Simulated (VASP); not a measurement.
A convergence study with VASP on Cs (bcc): a few settings are varied, all else stays as given below, so the limit is that of these other settings. The cell's lengths are 1 % over those of the tabulated start, which is close to equilibrium at this level: the converged pressure is 0.00 GPa.

```
CELL_PARAMETERS angstrom
     -3.08050     3.08050     3.08050
      3.08050    -3.08050     3.08050
      3.08050     3.08050    -3.08050
ATOMIC_POSITIONS crystal
  Cs 0.00000 0.00000 0.00000
```

Calculation: PBE GGA, VASP's PBE PAW potentials (set 64) (plane waves; VASP). The last row used: 550 eV cut-off, 8×8×8 Γ-centred mesh, first-order Methfessel-Paxton smearing of 0.10 eV, potentials Cs_sv.

| setting | E (eV/atom) | pressure (GPa) | electronic steps |
|---|---|---|---|
| ALGO = Normal, EDIFF = 1E-2 | -0.8428 | -0.51 | 6 |
| ALGO = Normal, EDIFF = 1E-3 | -0.8428 | -0.48 | 6 |
| ALGO = Normal, EDIFF = 1E-4 | -0.8439 | 0.01 | 8 |
| ALGO = Normal, EDIFF = 1E-5 | -0.8439 | 0.00 | 9 |
| ALGO = Normal, EDIFF = 1E-6 | -0.8439 | 0.00 | 10 |
| ALGO = Normal, EDIFF = 1E-7 | -0.8439 | 0.00 | 12 |
| ALGO = Normal, EDIFF = 1E-8 | -0.8439 | 0.00 | 13 |
| ALGO = Normal, EDIFF = 1E-9 | -0.8439 | 0.00 | 14 |
| ALGO = Fast, EDIFF = 1E-2 | -0.8428 | -0.55 | 6 |
| ALGO = Fast, EDIFF = 1E-3 | -0.8428 | -0.52 | 6 |
| ALGO = Fast, EDIFF = 1E-4 | -0.8439 | -0.04 | 8 |
| ALGO = Fast, EDIFF = 1E-5 | -0.8439 | 0.01 | 9 |
| ALGO = Fast, EDIFF = 1E-6 | -0.8439 | 0.00 | 11 |
| ALGO = Fast, EDIFF = 1E-7 | -0.8439 | 0.00 | 12 |
| ALGO = Fast, EDIFF = 1E-8 | -0.8439 | 0.00 | 15 |
| ALGO = Fast, EDIFF = 1E-9 | -0.8439 | 0.00 | 18 |
| ALGO = All, EDIFF = 1E-2 | -0.8425 | -0.03 | 6 |
| ALGO = All, EDIFF = 1E-3 | -0.8438 | 0.00 | 8 |
| ALGO = All, EDIFF = 1E-4 | -0.8438 | 0.00 | 9 |
| ALGO = All, EDIFF = 1E-5 | -0.8439 | 0.00 | 11 |
| ALGO = All, EDIFF = 1E-6 | -0.8439 | 0.00 | 13 |
| ALGO = All, EDIFF = 1E-7 | -0.8439 | 0.00 | 14 |
| ALGO = All, EDIFF = 1E-8 | -0.8439 | 0.00 | 15 |
| ALGO = All, EDIFF = 1E-9 | -0.8439 | 0.00 | 17 |

The compound is Cs in the bcc structure. The cell was not relaxed at this level.
